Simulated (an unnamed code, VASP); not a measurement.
# Ti2CCl2 (Ti2CCl2 MXene monolayer): VASP beside the unnamed code

Aim: how closely do two programs agree when they are given the same cell, functional and k mesh? Of the first pair: The structure shown is the start of the unnamed-code relaxation below; VASP solves that cell, so the two are compared at the walk's first step.

Calculated with the unnamed code; plane waves, with VASP 6.6.1 beside it; PBE with D3(BJ).

### 1. Starting point

The cell holds 5 atoms: 2 Cl, 2 Ti and 1 C. Its edges and angles: a = 3.100 Å, b = 3.100 Å, c = 42.622 Å, α = 90.0°, β = 90.0°, γ = 120.0°. Vacuum lies along c.

### 2. The unnamed code: relaxation, PBE with D3(BJ)

The unnamed code runs on its PAW soft_1 files.

The two programs are compared at the cell with which this relaxation starts, whose forces are those of its first step.

The input, input.yaml:

```yaml
crystal:
  lattice:
    - [3.10024, 0.0, 0.0]
    - [-1.55012, 2.6848865978, 0.0]
    - [0.0, 0.0, 42.6216120045]
  atoms:
    - { symbol: Cl, position: [0.3333333333, 0.6666666667, 0.4317058679] }
    - { symbol: Ti, position: [0.6666666667, 0.3333333333, 0.4712992529], spin: 1.0 }
    - { symbol: C, position: [0.0, 0.0, 0.5] }
    - { symbol: Ti, position: [0.3333333333, 0.6666666667, 0.5287007471], spin: 1.0 }
    - { symbol: Cl, position: [0.6666666667, 0.3333333333, 0.5682941321] }
  periodic: [true, true, false]
magnetization:
  spin_polarized: true
kpoints:
  mp_grid: { grid: [12, 12, 1] }
hamiltonian:
  xc: pbe
  dispersion: d3bj
  pseudopotentials: { kind: paw, paw: { folder: soft_1 } }
scf:
  occupations: { method: fermi_dirac, width: 0.05 }
  convergence: { dr2_threshold: 1.0e-09 }
relax:
  f_tol: 0.004
  max_steps: 90
  cell: {}
output:
  write_potential: true
  write_density: true
  volumetric_format: npy
```

Run with:

```
dft run input.yaml --threads 2 --pin off --max-ram 3072MiB --backend cpu --events-out ev --progress --plain --runs-dir out
```

Numbers of over 12 decimals in the logs are rounded to 6 here.

Log:

```text
Warning: relax.cell: scf.convergence.dr2_threshold = 1e-9 eV is looser than the 1.9974160921e-10 eV advised for a relaxation that steers and ends on the stress (1e-10 eV for each atom of the cell: 5, times the square of relax.cell.stress_2d_tol = 0.05 N/m over 15.8 Å (the atoms' height at the walk's start and 5 Å past either face), 3.160e-2 GPa, over a crystal's default 0.05). What an SCF threshold leaves in a stress goes as its square root, and in the free energy as the threshold itself, and one threshold admits the most on a small cell: [figures from the program's tests cut] Set scf.convergence.dr2_threshold to 1.9974160921e-10 eV or tighter. [rest of the remark cut]
Engine: dft, aarch64-unknown-linux-gnu
Pseudopotentials: kind: paw
Pseudopotential: Cl, paw, valence charge 7, recommended cutoff 420 eV (normal), soft_1/Cl.paw
Pseudopotential: Ti, paw, valence charge 12, recommended cutoff 420 eV (normal), soft_1/Ti.paw
Pseudopotential: C, paw, valence charge 4, recommended cutoff 420 eV (normal), soft_1/C.paw
Functional definition: PBE
  parameter kappa = 0.804
  parameter beta = 0.066725
  exchange = pbe_x(kappa = kappa, mu = beta*pi^2/3)
  correlation = pbe_c(beta = beta)
Crystal: 5 atoms, lattice volume = 354.773 Å³
Basis set: ecut = 420 eV, 6887 PW (Γ), exchange–correlation on 48×48×576 points (8 copies of the dense FFT grid, shifted against one another)
Bands: 27, of which v1, the nominal top of the filled ones, is band 21 counted from 1 (20 counted from 0)
Symmetry: 12 space group operations
Space group: P-3m1 (ITA 164), of the structure as read, at distance tolerance 7.1e-5 Å
Magnetic group: BNS 164.85 (UNI 1315), of the structure as read, at distance tolerance 7.1e-5 Å
k-points: 19 of 144
Non-local potential: Cl, projectors of the file, l = 0: 2, l = 1: 2, l = 2: 1
Non-local potential: Ti, projectors of the file, l = 0: 3, l = 1: 2, l = 2: 3, l = 3: 1
Non-local potential: C, projectors of the file, l = 0: 2, l = 1: 2, l = 2: 1
PAW form: soft (Blöchl's): semilocal exchange-correlation on the pseudo side does not see the compensation charge
PAW one-centre angular grid: Cl, 110 points (default); XC on 64 Gauss nodes
PAW one-centre angular grid: Ti, 590 points (default); XC on 64 Gauss nodes
PAW one-centre angular grid: C, 110 points (default); XC on 64 Gauss nodes
Initial density: superposition of atomic densities (neutral atoms: chi_scale 0, normalization atom)
Starting moments: Σ|m| = 2 μB on 2 of 5 sites
Initial wavefunctions: pseudopotential atomic-orbital guess
Functional: x = pbe(κ = 0.804, μ = 0.219515), c = pbe(β = 0.066725)
SCF iter   1: F=—  HF=-7422.575978 eV  |F-HF|=—  |Δ(HF+E_count)|=         —  Δρ=3.20e-2 (↑3.20e-2 ↓2.37e-2)  dr2=2.34e1  dr2_m=4.25e-1  M=0.631 μB ∫|m|=0.912 μB  β_m=0.30  ethr=3.10e-3  ⟨swp⟩=14.7  Hψ=7739  notcnv=0
Mixer restart at iter 1: flushing history
preconditioner: auto → LDOS  [metal: Δε(μ)=0.087 eV  Ē_g=9.150 eV  σ=0.050 eV  W_gap=0.41  n_scr=24 (ndim 8)  ℏωp=10.1 eV  f_vac=0.775  D(μ)=1.59/eV (n_scr^D=12)]
spin=Collinear: LDOS preconditioning applied to the charge; magnetization (m = ρ↑ − ρ↓) channel mixes plain (no charge-response kernel on spin).
SCF iter   2: F=—  HF=-7418.079193 eV  |F-HF|=—  |Δ(HF+E_count)|=    4.50e0  Δρ=1.61e-2 (↑1.61e-2 ↓1.02e-2)  dr2=4.24e0  dr2_m=2.20e-1  M=0.607 μB ∫|m|=0.824 μB  β_m=0.41  ethr=3.10e-3  ⟨swp⟩=4.7  Hψ=2865  notcnv=0  defer=24
SCF iter   3: F=—  HF=-7417.199004 eV  |F-HF|=—  |Δ(HF+E_count)|=   8.80e-1  Δρ=6.12e-3 (↑6.12e-3 ↓5.67e-3)  dr2=1.11e-1  dr2_m=6.80e-2  M=0.477 μB ∫|m|=0.637 μB  β_m=0.64  ethr=3.10e-3  ⟨swp⟩=3.8  Hψ=2487  notcnv=0  defer=19
SCF iter   4: F=—  HF=-7417.415621 eV  |F-HF|=—  |Δ(HF+E_count)|=         —  Δρ=5.11e-3 (↑5.11e-3 ↓1.94e-3)  dr2=8.95e-2  dr2_m=3.34e-2  M=0.119 μB ∫|m|=0.206 μB  β_m=0.64  ethr=2.64e-4  ⟨swp⟩=5.0  Hψ=3071  notcnv=0  defer=19
SCF iter   5: F=—  HF=-7417.402089 eV  |F-HF|=—  |Δ(HF+E_count)|=   1.35e-2  Δρ=1.32e-3 (↑9.64e-4 ↓1.32e-3)  dr2=3.71e-3  dr2_m=3.85e-3  M=0.063 μB ∫|m|=0.112 μB  β_m=0.75  ethr=2.13e-4  ⟨swp⟩=3.8  Hψ=2468  notcnv=0  defer=17
SCF iter   6: F=—  HF=-7417.404207 eV  |F-HF|=—  |Δ(HF+E_count)|=   2.12e-3  Δρ=5.83e-4 (↑5.83e-4 ↓4.64e-4)  dr2=7.68e-4  dr2_m=7.94e-4  M=0.029 μB ∫|m|=0.052 μB  β_m=0.85  ethr=8.83e-6  ⟨swp⟩=3.9  Hψ=2493  notcnv=0  defer=15
[...]
preconditioner: auto → LDOS  [metal: Δε(μ)=0.013 eV  Ē_g=8.308 eV  σ=0.050 eV  W_gap=0.07  n_scr=22 (ndim 8)  ℏωp=9.7 eV  f_vac=0.787  D(μ)=2.53/eV (n_scr^D=14)]
spin=Collinear: LDOS preconditioning applied to the charge; magnetization (m = ρ↑ − ρ↓) channel mixes plain (no charge-response kernel on spin).
SCF iter   2: F=—  HF=-7417.756103 eV  |F-HF|=—  |Δ(HF+E_count)|=   3.51e-4  Δρ=2.44e-5 (↑2.44e-5 ↓2.43e-5)  dr2=7.67e-6  dr2_m=3.05e-11  M=-0.000 μB ∫|m|=0.000 μB  β_m=0.36  ethr=1.86e-8  ⟨swp⟩=2.9  Hψ=2055  notcnv=0
SCF iter   3: F=—  HF=-7417.756088 eV  |F-HF|=—  |Δ(HF+E_count)|=   1.53e-5  Δρ=1.83e-5 (↑1.83e-5 ↓1.81e-5)  dr2=2.63e-6  dr2_m=5.28e-11  M=-0.000 μB ∫|m|=0.000 μB  β_m=0.68  ethr=1.83e-8  ⟨swp⟩=2.5  Hψ=1456  notcnv=0
SCF iter   4: F=—  HF=-7417.756195 eV  |F-HF|=—  |Δ(HF+E_count)|=   1.07e-4  Δρ=4.38e-6 (↑4.38e-6 ↓4.26e-6)  dr2=1.76e-7  dr2_m=1.72e-11  M=-0.000 μB ∫|m|=0.000 μB  β_m=0.60  ethr=6.26e-9  ⟨swp⟩=3.1  Hψ=1988  notcnv=0
SCF iter   5: F=—  HF=-7417.756195 eV  |F-HF|=—  |Δ(HF+E_count)|=   3.90e-7  Δρ=1.66e-6 (↑1.66e-6 ↓1.62e-6)  dr2=2.66e-8  dr2_m=2.62e-12  M=-0.000 μB ∫|m|=0.000 μB  β_m=0.66  ethr=4.19e-10  ⟨swp⟩=4.0  Hψ=2306  notcnv=0
SCF iter   6: F=—  HF=-7417.756205 eV  |F-HF|=—  |Δ(HF+E_count)|=   1.04e-5  Δρ=1.89e-7 (↑1.86e-7 ↓1.89e-7)  dr2=2.71e-10  dr2_m=2.07e-13  M=-0.000 μB ∫|m|=0.000 μB  β_m=0.62  ethr=6.33e-11  ⟨swp⟩=3.0  Hψ=2150  notcnv=0
SCF iter   7: F=-7417.756205 eV  HF=-7417.756205 eV  |F-HF|=1.60e-8  |Δ(HF+E_count)|=   4.35e-8  Δρ=9.60e-8 (↑9.60e-8 ↓8.97e-8)  dr2=4.77e-11  dr2_m=7.49e-14  M=-0.000 μB ∫|m|=0.000 μB  ethr=1.00e-12  ⟨swp⟩=10.6  Hψ=8349  notcnv=0
the starting moments were not kept: the SCF closed with an absolute magnetisation of 9.2e-7 μB, where they sum to 2 μB in size (2 sites). That is at most 0.1 of that sum. Measured as dr2_m measures the in/out step, that magnetisation stands 1.6e-13 eV from none, at or under the dr2_threshold of 1.0e-9 eV: it is no larger than a step whose dr2_m would equal this threshold.
SCF 6 converged in 7 iterations: F = -7417.756205 eV  dr2 = 4.77e-11
relax step   6: F+E_penalty+E_count = -7417.75620544 eV  Δ(F+E_penalty+E_count) = -2.906e-3 eV  max|allowed force component| = 7.768e-4 eV/Å  Δτ_max = 0.0000 Å  P = +0.042 N/m  Ω = 377.907 Å³  fix = [c, alpha, beta]  reactions: c +0.000 N/m  stress off target by 4.16e-2 N/m on what of the cell is left free  SCF on the basis re-selected at this cell (its energy is not comparable with the rows above)  (7 SCF iters)
basis re-selected at this cell: Δ(F+E_penalty+E_count) = -2.906e-3 eV, ΔP = +0.030 N/m vs the last step (what re-selecting the basis moved, of the pressure what is left beyond the Pulay correction that the steps carried, after the strain that the cell walked since its last selection, with what the two solves' SCF thresholds leave and, on support functions, any second-order correction that the steps lacked; it is no m [...]
WARN: The input density's exchange-correlation potential varies sharply where the density is thin. Do not read a vacuum level from v_tot or v_xc, or from such a field of the output density. On a cell that repeats whose density bears no net charge and no dipole along the vacuum's axis use v_es (v_loc + v_h of the components); under efield.dipole_correction with no amplitude use v_es + v_field, which holds any external [...]
SCF converged after 7 iterations
Magnetization: -0.0000 μB (21.0000 up, 21.0000 down)
Absolute magnetization: 0.0000 μB (∫|ρ↑−ρ↓|, with the PAW one-centre terms)
Spin contamination: 0.0000 ħ² per cell (⟨S²⟩ above its minimum at these occupations)
Per-site moments (μB) at R_I (Å): [(4.732208992567758e-9, 1.029159), (-2.5915467607007007e-7, 0.884028), (7.897529203677935e-8, 0.884028), (-2.591546760218868e-7, 0.884028), (4.7322090054327744e-9, 1.029159)]
Free energy (F): -7417.756205 eV
Harris-Foulkes:  -7417.756205 eV  (|F-HF|=1.60e-8)
Internal energy: -7417.737318 eV  (E = F + TS)
E sigma→0 (E₀):  -7417.746761 eV
Entropy (-TS):   -0.018888 eV (-3.778 meV/atom)
Fermi energy:    -4.555693 eV
--- Per-component energies (eV) ---
  E_band       = -994.923094
  E_kinetic    = 956.463803
  E_local      = -155663.622117  (includes V_loc(G=0)·N_el)
  E_nonlocal   = 206.076211
  E_hartree    = 77225.506103
  E_xc         = -497.671064
  E_vxc        = -586.629227  (∫ρ·V_xc dr)
  E_paw        = -3500.998894  (= ΣΔE_a)
  E_vpaw       = -358.224580  (= ΣTr[D̂ρ^β])
  E_aug_tail   = 0.000072  (compensation charges beyond the density's cutoff)
  E_ewald      = 73858.078301
  E_disp       = -1.569733  (pairwise vdW)
  E_smearing   = -0.018888  (= −TS)
  E_closure    = 0.000000  (closes the sum)
  Σ components = -7417.756205   (vs F -7417.756205, Δ=0.00e0)
--- Forces (eV/Å), atoms counted from 1 ---
  atom   1  Cl     0.00000000     0.00000000    -0.00029640
  atom   2  Ti     0.00000000    -0.00000000    -0.00077682
  atom   3  C      0.00000000     0.00000000     0.00000000
  atom   4  Ti    -0.00000000     0.00000000     0.00077682
  atom   5  Cl    -0.00000000    -0.00000000     0.00029640
  max |Σ_I F_I| component: 1.85e-17 eV/Å
--- 2D stress c σ (N/m, compression-positive) ---
        0.041636       0.000000      -0.000000
        0.000000       0.041636      -0.000000
       -0.000000      -0.000000       0.000000
  P = ½ c Tr σ = 0.0416 N/m
--- Band table (eV; the first three rows and the last of 38) ---
  k-point 0 ↑: bands = [... 17 lower, -7.7496, -6.5777, -6.5777, -4.7045, -4.7045, -4.1162, -2.9899, -2.9899, ... 2 higher]
  k-point 1 ↑: bands = [... 17 lower, -7.6357, -6.9871, -6.7241, -4.7713, -4.5598, -4.0569, -3.0879, -2.9661, ... 2 higher]
  k-point 2 ↑: bands = [... 17 lower, -7.7125, -7.5885, -7.0045, -5.0965, -4.2276, -3.8895, -3.1742, -2.9056, ... 2 higher]
  k-point 18 ↓: bands = [... 17 lower, -8.4852, -8.4852, -7.3758, -4.0752, -3.7354, -3.7354, -2.5180, -2.4806, ... 2 higher]
  the weakly bound empty levels are not read free of the cell's end (no_gap_told)
--- Relaxed structure (5 steps of the walk, 5 accepted, 1 SCFs on fresh bases) ---
  F+E_penalty+E_count = -7417.75620544 eV   max|allowed force component| = 7.768e-4 eV/Å   (the final SCF, on the basis selected at the relaxed cell)
  cell:  # Å, volume = 377.9068 Å³
    - [3.199721, 0.0, 0]
    - [-1.599860, 2.771040, 0]
    - [0, 0, 42.6216120045]
  atoms:
    - { symbol: Cl, position: [0.333333, 0.666667, 0.435168] }
    - { symbol: Ti, position: [0.666667, 0.333333, 0.474512] }
    - { symbol: C, position: [0, 0, 0.500000] }
    - { symbol: Ti, position: [0.333333, 0.666667, 0.525488] }
    - { symbol: Cl, position: [0.666667, 0.333333, 0.564832] }
```

Wall time 76 s (2 threads of Arm Neoverse V2, shared host); peak memory 0.8 GiB.

Reading the cycles: dr2 is the Hartree energy of the density residual (eV), the measure of convergence; HF is the Harris–Foulkes estimate of the energy, which meets the free energy F at convergence.

(Part 1 of 2 ends here.)

[Lines on the potential files, build, host, timing and source positions are cut from VASP's logs without a mark.]

[Logs are printed without paths, hosts, clocks, repeated set-up lines and the standing remarks that a program may print on its own settings, such as how far it seeks lower states.]

[Hosts, paths, dates, database ids (printed as entryN), source tags and the programs' standing remarks are cut or masked in the printed files.]

[VASP runs that did not converge can be left out without a line of their own.]
